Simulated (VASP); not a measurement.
All values below come from LDA (Ceperley-Alder, Perdew-Zunger), VASP's LDA PAW potentials (set 64) (plane waves; VASP 6.6.1).

The input files of a VASP run:

### INCAR
```
SYSTEM = AgSbTe2
PREC = Accurate
ENCUT = 400
EDIFF = 1E-7
NELM = 100
ALGO = Normal
LREAL = .FALSE.
LASPH = .TRUE.
ISMEAR = -5
LMAXMIX = 4
LWAVE = .FALSE.
LCHARG = .TRUE.
LORBIT = 11
NEDOS = 601
ISIF = 2
```

### POSCAR
```
AgSbTe2
7.1670450
  0.2958272787   0.1707959400   0.9398483919
 -0.2958272787   0.1707959400   0.9398483919
  0.0000000000  -0.3415918800   0.9398483919
Ag Sb Te
1 1 2
Cartesian
  0.0000000000   0.0000000000   1.4097725878
  0.0000000000   0.0000000000   0.0000000000
  0.0000000000   0.0000000000   0.6858669262
 -0.0000000000  -0.0000000000   2.1336782494
```

File KPOINTS:
```
Automatic mesh
0
Gamma
10 10 10
0 0 0
```

POTCAR, in this order: Ag Sb Te (LDA.64 set). Program: vasp_std.

Output of the run:

File OUTCAR:
```
 ion  position               nearest neighbor table
   1  0.500  0.500  0.500-   3 2.90   4 2.90   3 2.90   3 2.90   4 2.90   4 2.90
   2  0.000  0.000  0.000-   4 3.05   3 3.05   4 3.05   4 3.05   3 3.05   3 3.05
   3  0.243  0.243  0.243-   1 2.90   1 2.90   1 2.90   2 3.05   2 3.05   2 3.05
   4  0.757  0.757  0.757-   1 2.90   1 2.90   1 2.90   2 3.05   2 3.05   2 3.05
  LATTYP: Found a trigonal (rhomboedric) cell.
 ALAT       =     7.1670451133
 COS(alpha) =     0.8249724479
 Subroutine PRICEL returns:
 Original cell was already a primitive cell.
 Subroutine GETGRP returns: Found 12 space group operations
The static configuration has the point symmetry D_3d.
The dynamic configuration has the point symmetry D_3d.
 Subroutine INISYM returns: Found 12 space group operations
 Subroutine IBZKPT returns following result:
 Found    116 irreducible k-points:

 Following reciprocal coordinates:
            Coordinates               Weight
  0.000000  0.000000  0.000000      1.000000
  0.100000 -0.000000  0.000000      6.000000
  0.200000 -0.000000  0.000000      6.000000
  0.300000 -0.000000  0.000000      6.000000
  0.400000 -0.000000  0.000000      6.000000
  0.500000 -0.000000  0.000000      3.000000
...
```

**OSZICAR**
```
       N       E                     dE             d eps       ncg     rms          rms(c)
DAV:   1     0.124810868276E+03    0.12481E+03   -0.97407E+03  4176   0.105E+03
DAV:   2    -0.102740211992E+02   -0.13508E+03   -0.13248E+03  5132   0.210E+02
DAV:   3    -0.167141777197E+02   -0.64402E+01   -0.63495E+01  5042   0.491E+01
DAV:   4    -0.168297992383E+02   -0.11562E+00   -0.11561E+00  5374   0.652E+00
DAV:   5    -0.168313004743E+02   -0.15012E-02   -0.15076E-02  4984   0.690E-01    0.108E+01
DAV:   6    -0.165157780521E+02    0.31552E+00   -0.15504E+00  4430   0.164E+01    0.752E+00
DAV:   7    -0.165185066610E+02   -0.27286E-02   -0.29893E-01  4390   0.449E+00    0.280E+00
DAV:   8    -0.165120829013E+02    0.64238E-02   -0.16141E-02  4370   0.827E-01    0.538E-01
DAV:   9    -0.165112297163E+02    0.85319E-03   -0.26765E-03  4938   0.362E-01    0.197E-01
DAV:  10    -0.165112418249E+02   -0.12109E-04   -0.30742E-04  4434   0.146E-01    0.445E-02
DAV:  11    -0.165112067111E+02    0.35114E-04   -0.31460E-05  4456   0.619E-02    0.178E-02
DAV:  12    -0.165112114119E+02   -0.47009E-05   -0.50410E-06  5268   0.150E-02    0.606E-03
DAV:  13    -0.165112181652E+02   -0.67533E-05   -0.11744E-06  4412   0.102E-02    0.207E-03
DAV:  14    -0.165112155345E+02    0.26307E-05   -0.14904E-07  2440   0.418E-03    0.806E-04
DAV:  15    -0.165112145420E+02    0.99258E-06   -0.23129E-08  2262   0.113E-03    0.376E-04
DAV:  16    -0.165112147068E+02   -0.16479E-06   -0.40878E-09  2222   0.721E-04    0.249E-04
DAV:  17    -0.165112149565E+02   -0.24978E-06   -0.10010E-09  2220   0.254E-04    0.456E-05
DAV:  18    -0.165112149937E+02   -0.37167E-07   -0.30700E-10  2196   0.177E-04
   1 F= -.16511215E+02 E0= -.16511215E+02  d E =0.000000E+00
```

File OUTCAR:
```
------------------------ aborting loop because EDIFF is reached ----------------------------------------
  FORCE on cell =-STRESS in cart. coord.  units (eV):
  Direction    XX          YY          ZZ          XY          YZ          ZX
  --------------------------------------------------------------------------------------
  Total        0.1766370      0.1766369      0.1023296      0.0000000     -0.0000000      0.0000000
  in kB        2.6980315      2.6980309      1.5630283      0.0000000     -0.0000000      0.0000000
  external PRESSURE =       2.3196969 kB  Pullay stress =       0.0000000 kB
  volume of cell :      104.89
      direct lattice vectors                 reciprocal lattice vectors
     2.120207419  1.224102188  6.735935718     0.235825984  0.136154210  0.049485825
    -2.120207419  1.224102188  6.735935718    -0.235825984  0.136154210  0.049485825
     0.000000000 -2.448204376  6.735935718     0.000000000 -0.272308421  0.049485825
 POSITION                                       TOTAL-FORCE (eV/Angst)
 -----------------------------------------------------------------------------------
      0.00000      0.00000     10.10390        -0.000000     -0.000000      0.000000
      0.00000      0.00000      0.00000         0.000000     -0.000000     -0.000000
      0.00000      0.00000      4.91564         0.000000      0.000000      0.025020
      0.00000      0.00000     15.29217         0.000000     -0.000000     -0.025020
 -----------------------------------------------------------------------------------
    total drift:                                0.000000      0.000000     -0.000000
  FREE ENERGIE OF THE ION-ELECTRON SYSTEM (eV)
  ---------------------------------------------------
  free  energy   TOTEN  =       -16.5112149937 eV

  energy  without entropy=      -16.5112149937  energy(sigma->0) =      -16.51121499

 total charge

# of ion       s       p       d       tot
------------------------------------------
    1        0.388   0.275   9.200   9.864
    2        1.292   1.012   0.054   2.358
    3        1.401   1.933   0.048   3.381
    4        1.401   1.933   0.048   3.381
--------------------------------------------------
tot          4.482   5.153   9.351  18.985
```
(Selected blocks of OUTCAR.)

For a metal the tetrahedron method with Blöchl corrections gives inexact stress and forces.

The structure comes from a computed database's AgSbTe2 entry (R-3m); how it stands against other phases isn't given here. It was relaxed first, which changed the volume by -9 %.
